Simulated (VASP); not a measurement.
Level of theory: PBE GGA, VASP's PBE PAW potentials (set 64) (plane waves; VASP).

The input files of a VASP run:

File POSCAR:
```
Na(100) slab
1
    4.1889294526    -0.0000000000    -0.0000000000
    0.0000000000     4.1889294526    -0.0000000000
    0.0000000000    -0.0000000000    31.5054694041
Na
8
Direct
  0.5000000000   0.0000000000   0.2673220000
  0.0000000000   0.5000000000   0.3338010000
  0.5000000000   0.0000000000   0.4002810000
  0.0000000000   0.5000000000   0.4667600000
  0.5000000000   0.0000000000   0.5332400000
  0.0000000000   0.5000000000   0.5997190000
  0.5000000000   0.0000000000   0.6661990000
  0.0000000000   0.5000000000   0.7326780000
```

KPOINTS:
```
Regular mesh
0
Gamma
7 7 1
```

INCAR:
```
! general
SYSTEM=Na(100) slab
PREC  =Normal
ENCUT =400   ! plane-wave cut-off (eV)
LREAL =.FALSE.   ! projection in real space or not
LASPH =.TRUE.   ! aspherical one-centre terms

! electronic loop
EDIFF =1E-5   ! SCF stop (eV)
NELM  =100   ! most electronic steps
NELMIN=4
ALGO  =Normal

! smearing
ISMEAR=1   ! Methfessel-Paxton
SIGMA =0.1   ! width (eV)

! functional
GGA   =PE   ! PBE

! ions
IBRION=2   ! conjugate gradients
NSW   =50   ! most ionic steps
ISIF  =2
EDIFFG=-0.03

! output
LWAVE =.TRUE.
LCHARG=.FALSE.

! other
LDIPOL=.TRUE.
IDIPOL=3
DIPOL =0.5 0.5 0.5
```

POTCAR, in this order: Na_pv (PBE.64 set). Program: vasp_std.

What VASP printed:

**OUTCAR**
```
 ion  position               nearest neighbor table
   1  0.500  0.000  0.267-
   2  0.000  0.500  0.334-
   3  0.500  0.000  0.400-
   4  0.000  0.500  0.467-
   5  0.500  0.000  0.533-
   6  0.000  0.500  0.600-
   7  0.500  0.000  0.666-
   8  0.000  0.500  0.733-
  LATTYP: Found a simple tetragonal cell.
 ALAT       =     4.1889294526
 C/A-ratio  =     7.5211267606
 Subroutine PRICEL returns:
 Original cell was already a primitive cell.
 Subroutine GETGRP returns: Found 16 space group operations
The static configuration has the point symmetry D_2d.
 The point group associated with its full space group is D_4h.
The dynamic configuration has the point symmetry D_2d.
 Subroutine INISYM returns: Found 16 space group operations
 Subroutine IBZKPT returns following result:
 Found     10 irreducible k-points:

 Following reciprocal coordinates:
            Coordinates               Weight
  0.000000  0.000000  0.000000      1.000000
  0.142857  0.000000  0.000000      4.000000
  0.285714  0.000000  0.000000      4.000000
  0.428571  0.000000  0.000000      4.000000
  0.142857  0.142857  0.000000      4.000000
  0.285714  0.142857  0.000000      8.000000
  0.428571  0.142857  0.000000      8.000000
  0.285714  0.285714  0.000000      4.000000
  0.428571  0.285714  0.000000      8.000000
  0.428571  0.428571  0.000000      4.000000
   k-points           NKPTS =     10   k-points in BZ     NKDIM =     10   number of bands    NBANDS=     33
   number of dos      NEDOS =    301   number of ions     NIONS =      8
   total plane-waves  NPLWV =  64000
   dimension x,y,z NGX =    20 NGY =   20 NGZ =  160
   dimension x,y,z NGXF=    40 NGYF=   40 NGZF=  320
   ions per type =               8
...
```

File OSZICAR:
```
       N       E                     dE             d eps       ncg     rms          rms(c)
DAV:   1     0.377958137892E+03    0.37796E+03   -0.26361E+04   916   0.117E+03
DAV:   2     0.660379437856E+01   -0.37135E+03   -0.36890E+03   753   0.393E+02
DAV:   3    -0.998377370643E+01   -0.16588E+02   -0.16536E+02   787   0.106E+02
DAV:   4    -0.103149871634E+02   -0.33121E+00   -0.32820E+00   751   0.156E+01
DAV:   5    -0.103238879573E+02   -0.89008E-02   -0.88978E-02   772   0.270E+00    0.101E+00
DAV:   6    -0.100865200395E+02    0.23737E+00   -0.43484E+00   897   0.920E+00    0.791E-01
DAV:   7    -0.998212940654E+01    0.10439E+00   -0.98419E-01   691   0.157E+00    0.433E-01
DAV:   8    -0.994825732887E+01    0.33872E-01   -0.22182E-01   693   0.958E-01    0.194E-01
DAV:   9    -0.994757929432E+01    0.67803E-03   -0.48017E-02   798   0.581E-01    0.887E-02
DAV:  10    -0.994589701586E+01    0.16823E-02   -0.16958E-02   687   0.463E-01    0.569E-02
DAV:  11    -0.994665298628E+01   -0.75597E-03   -0.23083E-03   685   0.412E-01    0.248E-02
DAV:  12    -0.994697737647E+01   -0.32439E-03   -0.40906E-04   685   0.102E-01    0.161E-02
DAV:  13    -0.994719771997E+01   -0.22034E-03   -0.49990E-04   491   0.164E-01    0.793E-03
DAV:  14    -0.994729658521E+01   -0.98865E-04   -0.48052E-05   434   0.612E-02    0.532E-03
DAV:  15    -0.994739056508E+01   -0.93980E-04   -0.39679E-05   424   0.250E-02    0.279E-03
DAV:  16    -0.994740730432E+01   -0.16739E-04   -0.90657E-06   436   0.479E-02    0.141E-03
DAV:  17    -0.994741827489E+01   -0.10971E-04   -0.39787E-06   417   0.161E-02    0.105E-03
DAV:  18    -0.994743830261E+01   -0.20028E-04   -0.29903E-06   434   0.118E-02    0.804E-04
DAV:  19    -0.994745088494E+01   -0.12582E-04   -0.75455E-07   389   0.854E-03    0.488E-04
DAV:  20    -0.994746150199E+01   -0.10617E-04   -0.89361E-07   386   0.417E-03    0.220E-04
DAV:  21    -0.994746351070E+01   -0.20087E-05   -0.14749E-07   382   0.347E-03
   1 F= -.99474635E+01 E0= -.99484517E+01  d E =-.994746E+01
```

OUTCAR:
```
------------------------ aborting loop because EDIFF is reached ----------------------------------------
  FORCE on cell =-STRESS in cart. coord.  units (eV):
  Direction    XX          YY          ZZ          XY          YZ          ZX
  --------------------------------------------------------------------------------------
  Total       -0.6571279     -0.6571279     -0.5500484      0.0000000      0.0000000      0.0000000
  in kB       -1.9044451     -1.9044451     -1.5941143      0.0000000      0.0000000      0.0000000
  external PRESSURE =      -1.8010015 kB  Pullay stress =       0.0000000 kB
  volume of cell :      552.83
      direct lattice vectors                 reciprocal lattice vectors
     4.188929453  0.000000000  0.000000000     0.238724479  0.000000000  0.000000000
     0.000000000  4.188929453  0.000000000     0.000000000  0.238724479  0.000000000
     0.000000000  0.000000000 31.505469404     0.000000000  0.000000000  0.031740521
 POSITION                                       TOTAL-FORCE (eV/Angst)
 -----------------------------------------------------------------------------------
      2.09446      0.00000      8.42211         0.000000      0.000000      0.006457
      0.00000      2.09446     10.51656        -0.000000     -0.000000      0.002940
      2.09446      0.00000     12.61104        -0.000000      0.000000      0.017361
      0.00000      2.09446     14.70549        -0.000000      0.000000      0.016444
      2.09446      0.00000     16.79998         0.000000      0.000000     -0.016444
      0.00000      2.09446     18.89443        -0.000000     -0.000000     -0.017361
      2.09446      0.00000     20.98891         0.000000      0.000000     -0.002940
      0.00000      2.09446     23.08336        -0.000000      0.000000     -0.006457
 -----------------------------------------------------------------------------------
    total drift:                               -0.000000      0.000000     -0.000000
  FREE ENERGIE OF THE ION-ELECTRON SYSTEM (eV)
  ---------------------------------------------------
  free  energy   TOTEN  =        -9.9474635107 eV

  energy  without entropy=       -9.9504280271  energy(sigma->0) =       -9.94845168

 reached required accuracy - stopping structural energy minimisation
```
(Selected blocks of OUTCAR.)

### OUTCAR
```
 val. band max:       -1.0035645534   @ k =   0.4286   0.4286   0.0000

 cond. band min:      -0.9123384537   @ k =   0.2857   0.1429   0.0000


 Fermi energy:        -0.9760752449

 k-point     1 :       0.0000    0.0000    0.0000
  band No.  band energies     occupation
      1     -26.2881      2.00000
      2     -26.2881      2.00000
      3     -26.2686      2.00000
      4     -26.2686      2.00000
      5     -26.2685      2.00000
      6     -26.2685      2.00000
      7     -25.9156      2.00000
      8     -25.9155      2.00000
      9     -25.9115      2.00000
     10     -25.9115      2.00000
     11     -25.9113      2.00000
     12     -25.9113      2.00000
     13     -25.9021      2.00000
     14     -25.9019      2.00000
     15     -25.8979      2.00000
     16     -25.8979      2.00000
     17     -25.8978      2.00000
     18     -25.8978      2.00000
     19     -25.8346      2.00000
     20     -25.8310      2.00000
     21     -25.8310      2.00000
     22     -25.8209      2.00000
     23     -25.8178      2.00000
     24     -25.8178      2.00000
     25      -4.1549      2.00000
     26      -3.8581      2.00000
     27      -3.3145      2.00000
     28      -2.6165      2.00000
     29      -1.7745      2.00000
     30      -0.8759     -0.05072
     31       0.0075     -0.00000
     32       0.8536     -0.00000
     33       1.3435      0.00000

 k-point     2 :       0.1429    0.0000    0.0000
  band No.  band energies     occupation
      1     -26.2880      2.00000
      2     -26.2880      2.00000
      3     -26.2695      2.00000
      4     -26.2695      2.00000
      5     -26.2684      2.00000
      6     -26.2684      2.00000
      7     -25.9160      2.00000
      8     -25.9157      2.00000
      9     -25.9133      2.00000
     10     -25.9133      2.00000
     11     -25.9107      2.00000
     12     -25.9106      2.00000
     13     -25.9012      2.00000
     14     -25.9010      2.00000
     15     -25.8985      2.00000
...
```

The cell is a thin slab with vacuum, built from Na (bcc): (100) face.
